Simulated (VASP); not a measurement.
# NaCuB2S4 (I-4) in VASP: single point with PBEsol

Aim: the single point of NaCuB2S4 with PBEsol.

All numbers are computed with VASP 6.6.1; they aren't measurements. Logs are shortened: lines on timing, memory, paths and dates and some standing lists are left out, and cuts for length are marked.

## 1. Starting point

Symmetry: I-4, No. 82, tetragonal system. The conventional cell has a = 5.399 Å, b = 5.399 Å, c = 8.253 Å, α = 90.00°, β = 90.00°, γ = 90.00°. Na (site symmetry -4) is surrounded by 4 S at 2.53 Å. Cu (site symmetry -4) has 4 S at 2.38 Å as nearest neighbours. B (site symmetry -4) is surrounded by 4 S at 1.96 Å. B (site symmetry -4) is surrounded by 4 S at 1.92 Å. Around S (site symmetry 1) lie 2 B at 1.92 to 1.96 Å.

The cell was built by a generator and needn't be a form met in nature.

## 2. Single point, PBEsol

Input file INCAR:

```
PREC = Accurate
ENCUT = 520
EDIFF = 1E-6
ISMEAR = 0
SIGMA = 0.01
LREAL = F
LASPH = T
NELM = 80
ALGO = Normal
ISIF = 2
LWAVE = F
LCHARG = F
GGA = PS
NBANDS = 34
```

Input file KPOINTS:

```
Automatic mesh
0
Gamma
  6 6 6
```

Input file POSCAR:

```
NaCuB2S4
1.0
    5.3990728730      0.0000000000      0.0000000000
    0.0000000000      5.3990728730      0.0000000000
    2.6995364360      2.6995364360      4.1267290130
Na Cu B S
1 1 2 4
Direct
    0.7500000000      0.2500000000      0.5000000000
    0.0000000000      0.0000000000      0.0000000000
    0.5000000000      0.5000000000      0.0000000000
    0.2500000000      0.7500000000      0.5000000000
    0.5558878499      0.6497015786      0.2323480575
    0.8820496361      0.4441121501      0.7676519425
    0.2117640926      0.1179503639      0.2323480575
    0.3502984214      0.7882359074      0.7676519425
```

Potentials or basis: VASP PAW PBE potentials, release 64 (Na_pv, Cu, B, S).

Started as:

```console
> cat potpaw_PBE.64/Na_pv/POTCAR potpaw_PBE.64/Cu/POTCAR potpaw_PBE.64/B/POTCAR potpaw_PBE.64/S/POTCAR > POTCAR
> mpirun -np 1 vasp_std > vasp.out
```

OUTCAR:

```text
PREC = Accurate
   ENCUT = 520
   EDIFF = 1E-6
   ISMEAR = 0
   LREAL = F
   LASPH = T
   NELM = 80
   ISIF = 2
   GGA = PS

 ion  position               nearest neighbor table
   1  0.750  0.250  0.500-   6 2.53   5 2.53   7 2.53   8 2.53
   2  0.000  0.000  0.000-   7 2.38   8 2.38   6 2.38   5 2.38
   3  0.500  0.500  0.000-   5 1.96   8 1.96   6 1.96   7 1.96
   4  0.250  0.750  0.500-   8 1.92   5 1.92   7 1.92   6 1.92
   5  0.556  0.650  0.232-   4 1.92   3 1.96   2 2.38   1 2.53
   6  0.882  0.444  0.768-   4 1.92   3 1.96   2 2.38   1 2.53
   7  0.212  0.118  0.232-   4 1.92   3 1.96   2 2.38   1 2.53
   8  0.350  0.788  0.768-   4 1.92   3 1.96   2 2.38   1 2.53

  LATTYP: Found a body centered tetragonal cell.
 ALAT       =     5.3990728730
 C/A-ratio  =     1.5286806124

  Lattice vectors:

 A1 = (   2.6995364370,  -2.6995364360,  -4.1267290130)
 A2 = (  -2.6995364360,   2.6995364370,  -4.1267290130)
 A3 = (   2.6995364360,   2.6995364360,   4.1267290130)

Analysis of symmetry for initial positions (statically):
=====================================================================
 Subroutine PRICEL returns:
 Original cell was already a primitive cell.

 Routine SETGRP: Setting up the symmetry group for a
 body centered tetragonal supercell.

 Subroutine GETGRP returns: Found  4 space group operations
 (whereof  4 operations were pure point group operations)
 out of a pool of 16 trial point group operations.

The static configuration has the point symmetry S_4 .

Analysis of symmetry for dynamics (positions and initial velocities):
=====================================================================
 Subroutine PRICEL returns:
 Original cell was already a primitive cell.

 Routine SETGRP: Setting up the symmetry group for a
 body centered tetragonal supercell.

 Subroutine GETGRP returns: Found  4 space group operations
 (whereof  4 operations were pure point group operations)
 out of a pool of 16 trial point group operations.

The dynamic configuration has the point symmetry S_4 .

 Subroutine INISYM returns: Found  4 space group operations
 (whereof  4 operations are pure point group operations),
 and found     1 'primitive' translations

----------------------------------------------------------------------------------------

                                     Primitive cell

  volume of cell :     120.2941

  direct lattice vectors                    reciprocal lattice vectors
     5.399072873  0.000000000  0.000000000     0.185216985  0.000000000 -0.121161336
     0.000000000  5.399072873  0.000000000     0.000000000  0.185216985 -0.121161336
     2.699536436  2.699536436  4.126729013     0.000000000  0.000000000  0.242322672

  length of vectors
     5.399072873  5.399072873  5.621822328     0.221326458  0.221326458  0.242322672

  position of ions in fractional coordinates (direct lattice)
     0.750000000  0.250000000  0.500000000
     0.000000000  0.000000000  0.000000000
     0.500000000  0.500000000  0.000000000
     0.250000000  0.750000000  0.500000000
     0.555887850  0.649701579  0.232348057
     0.882049636  0.444112150  0.767651943
     0.211764093  0.117950364  0.232348057
     0.350298421  0.788235907  0.767651943

  ion indices of the primitive-cell ions
   primitive index   ion index
                 1           1
                 2           2
                 3           3
                 4           4
                 5           5
                 6           6
                 7           7
                 8           8

----------------------------------------------------------------------------------------

 KPOINTS: Automatic mesh

Automatic generation of k-mesh.
 Grid dimensions read from file:
 generate k-points for:    6    6    6

 Generating k-lattice:

  Cartesian coordinates                     Fractional coordinates (reciprocal lattice)
     0.030869498  0.000000000 -0.020193556     0.166666667  0.000000000 -0.000000000
     0.000000000  0.030869498 -0.020193556     0.000000000  0.166666667 -0.000000000
     0.000000000  0.000000000  0.040387112     0.000000000  0.000000000  0.166666667

  Length of vectors
     0.036887743  0.036887743  0.040387112

  Shift w.r.t. Gamma in fractional coordinates (k-lattice)
     0.000000000  0.000000000  0.000000000

 Subroutine IBZKPT returns following result:
 ===========================================

 Found     36 irreducible k-points:

 Following reciprocal coordinates:
            Coordinates               Weight
  0.000000  0.000000  0.000000      1.000000
  0.166667  0.000000  0.000000      8.000000
  0.333333  0.000000  0.000000      8.000000
  0.500000  0.000000 -0.000000      4.000000
  0.166667  0.166667  0.000000      8.000000
  0.333333  0.166667  0.000000      8.000000
[... 16 lines left out ...]
  0.333333  0.333333  0.166667      8.000000
  0.500000  0.333333  0.166667      8.000000
 [... further k-points ...]
   k-points           NKPTS =     36   k-points in BZ     NKDIM =     36   number of bands    NBANDS=     34
   number of dos      NEDOS =    301   number of ions     NIONS =      8
   total plane-waves  NPLWV =  67200
   dimension x,y,z NGX =    40 NGY =   40 NGZ =   42
   dimension x,y,z NGXF=    80 NGYF=   80 NGZF=   84
   ions per type =               1   1   2   4
   NGX,Y,Z   is equivalent  to a cutoff of  12.32, 12.32, 12.42 a.u.
   NGXF,Y,Z  is equivalent  to a cutoff of  24.63, 24.63, 24.84 a.u.
 SYSTEM =  unknown system
   PREC   = accura    normal or accurate (medium, high low for compatibility)
   ISTART =      0    job   : 0-new  1-cont  2-samecut
   ICHARG =      2    charge: 1-file 2-atom 10-const
   ISPIN  =      1    spin polarized calculation?
   LNONCOLLINEAR =      F non collinear calculations
   LSORBIT =      F    spin-orbit coupling
   LASPH  =      T    aspherical Exc in radial PAW
   ENCUT  =  520.0 eV  38.22 Ry    6.18 a.u.  10.04 10.04 10.45*2*pi/ulx,y,z
   NELM   =     80;   NELMIN=  2; NELMDL= -5     # of ELM steps
   EDIFF  = 0.1E-05   stopping-criterion for ELM
   LREAL  =      F    real-space projection
   EDIFFG = 0.1E-04   stopping-criterion for IOM
   NSW    =      0    number of steps for IOM
   IBRION =     -1    ionic relax: 0-MD 1-quasi-New 2-CG
   NFREE  =      0    steps in history (QN), initial steepest desc. (CG)
   ISIF   =      2    stress and relaxation
   ISYM   =      2    0-nonsym 1-usesym 2-fastsym
   POTIM  = 0.5000    time-step for ionic-motion
   TEBEG  =    0.0;   TEEND  =   0.0 temperature during run
   PSTRESS=    0.0 pullay stress
   NELECT =      48.0000    total number of electrons
   NUPDOWN=      -1.0000    fix difference up-down
   EMIN   =  10.00;   EMAX   =-10.00  energy-range for DOS
   EFERMI =   0.00;   METHOD = LEGACY
   ISMEAR =     0;   SIGMA  =   0.01  broadening in eV -4-tet -1-fermi 0-gaus
   EFERMI_NEDOS =   21; number of points for ismear=-14 and -15
   IALGO  =     38    algorithm
   IMIX   =      4    mixing-type and parameters
     AMIX     =   0.40;   BMIX     =  1.00
     AMIX_MAG =   1.60;   BMIX_MAG =  1.00
  volume/ion in A,a.u.               =      15.04       101.47
  Fermi-wavevector in a.u.,A,eV,Ry     =   1.205241  2.277575 19.763894  1.452605
  Thomas-Fermi vector in A             =   2.340943
   LORBIT       =      0    0 simple, 1 ext, 2 COOP (PROOUT), +10 PAW based schemes
   GGA     = PS    functional components
   LHFCALC =     F    Hartree Fock is set to
   AEXX    =    0.0000 exact exchange contribution
   IVDW    =     0    specifies the selected vdW correction
   LEPSILON=     F    determine dielectric tensor
   LRPA    =     F    only Hartree local field effects (RPA)
 non-spin polarized calculation
 Gauss-broadening in eV      SIGMA  =   0.01
  energy-cutoff  :      520.00
  volume of cell :      120.29
 maximum number of plane-waves:      3252
   NGX = 21   NGY = 21   NGZ = 21

 number of electron      47.9999997 magnetization

 Free energy of the ion-electron system (eV)
  ---------------------------------------------------
  ext. energy  EPLUGINS =         0.00000000
  ---------------------------------------------------
  free energy    TOTEN  =       -41.25758273 eV

  energy without entropy =      -41.25758273  energy(sigma->0) =      -41.25758273

 E-fermi :   5.1103     XC(G=0): -10.3023

 val. band max:        5.0601054801   @ k =   0.5000   0.0000  -0.0000
 cond. band min:       6.8042557522   @ k =   0.0000   0.0000   0.0000
 fundamental gap:      1.7441502720
 Fermi energy:         5.1103047531

 k-point     1 :       0.0000    0.0000    0.0000
  band No.  band energies     occupation
      1     -17.5908      2.00000
      2     -17.5665      2.00000
      3     -17.5665      2.00000
      4     -10.7317      2.00000
      5      -7.8970      2.00000
      6      -7.8970      2.00000
[... 26 lines left out ...]
     33      12.0554      0.00000
     34      12.2716      0.00000

 k-point     2 :       0.1667    0.0000    0.0000
  band No.  band energies     occupation
      1     -17.5911      2.00000
      2     -17.5671      2.00000
      3     -17.5666      2.00000
      4     -10.6159      2.00000
      5      -8.0975      2.00000
      6      -7.9349      2.00000
[... 26 lines left out ...]
     33      12.0282      0.00000
     34      12.1787      0.00000

 k-point     3 :       0.3333    0.0000    0.0000
  band No.  band energies     occupation
      1     -17.5918      2.00000
      2     -17.5680      2.00000
      3     -17.5668      2.00000
      4     -10.3100      2.00000
      5      -8.6251      2.00000
      6      -7.9916      2.00000
[... 26 lines left out ...]
     33      11.7546      0.00000
     34      12.1118      0.00000
[... 704 lines left out ...]
 k-point    23 :       0.3333    0.3333    0.1667
  band No.  band energies     occupation
      1     -17.5918      2.00000
      2     -17.5682      2.00000
      3     -17.5675      2.00000
      4     -10.0401      2.00000
      5      -8.8952      2.00000
      6      -8.1215      2.00000
[... 26 lines left out ...]
     33      11.7138      0.00000
     34      12.2933      0.00000

 k-point    24 :       0.5000    0.3333    0.1667
  band No.  band energies     occupation
      1     -17.5919      2.00000
      2     -17.5684      2.00000
      3     -17.5677      2.00000
      4      -9.8030      2.00000
      5      -9.1610      2.00000
      6      -8.1467      2.00000
[... 26 lines left out ...]
     33      12.0872      0.00000
     34      12.5210      0.00000

 [... further k-points ...]
[... 5 lines left out ...]
  --------------------------------------------------------------------------------------
  -------------------------------------------------------------------------------------
  Total        0.0735168      0.0735168     -0.0218065      0.0000001      0.0000000      0.0000000
  in kB        0.9791578      0.9791578     -0.2904368      0.0000011      0.0000000      0.0000000
  external PRESSURE =       0.5559596 kB  Pullay stress =       0.0000000 kB

 VOLUME and BASIS-vectors are now :
 -----------------------------------------------------------------------------
  energy-cutoff  :      520.00
  volume of cell :      120.29
      direct lattice vectors                 reciprocal lattice vectors
     5.399072873  0.000000000  0.000000000     0.185216985  0.000000000 -0.121161336
     0.000000000  5.399072873  0.000000000     0.000000000  0.185216985 -0.121161336
     2.699536436  2.699536436  4.126729013     0.000000000  0.000000000  0.242322672

 POSITION                                       TOTAL-FORCE (eV/Angst)
 -----------------------------------------------------------------------------------
      5.39907      2.69954      2.06336        -0.000000      0.000000      0.000000
      0.00000      0.00000      0.00000        -0.000000      0.000000      0.000000
      2.69954      2.69954      0.00000        -0.000000      0.000000      0.000000
      2.69954      5.39907      2.06336        -0.000000      0.000000      0.000000
      3.62851      4.13502      0.95884        -0.031533     -0.003752      0.004328
      6.83455      4.47010      3.16789        -0.003752      0.031533     -0.004328
      1.77056      1.26405      0.95884         0.031533      0.003752      0.004328
      3.96359      6.32805      3.16789         0.003752     -0.031533     -0.004328
 -----------------------------------------------------------------------------------
    total drift:                               -0.000004      0.000000      0.000004

  FREE ENERGIE OF THE ION-ELECTRON SYSTEM (eV)
  ---------------------------------------------------
  free  energy   TOTEN  =       -41.2575827289 eV

  energy  without entropy=      -41.2575827289  energy(sigma->0) =      -41.25758273
```

Wall time 2.2 min (1 thread of Intel Xeon 6975P-C (Granite Rapids), shared host); peak memory 0.32 GiB.

What came out:

| Item | Value |
| --- | --- |
| Free energy | -41.2576 eV |
| Pressure | 0.1 GPa |
| Largest force | 0.032 eV/Å |
| Band gap on the k mesh | 1.74 eV, indirect (least direct gap 1.96 eV) |

Forces on the atoms (eV/Å):
```
Na   0.000  0.000  0.000
Cu   0.000  0.000  0.000
B    0.000  0.000  0.000
B    0.000  0.000  0.000
S   -0.032 -0.004  0.004
S   -0.004  0.032 -0.004
S    0.032  0.004  0.004
S    0.004 -0.032 -0.004
```

Stress tensor (GPa, compression positive):
```
 0.10  0.00  0.00
 0.00  0.10  0.00
 0.00  0.00 -0.03
```

Caveat: the PAW data sets were made with another functional, which shifts forces and pressure a little.
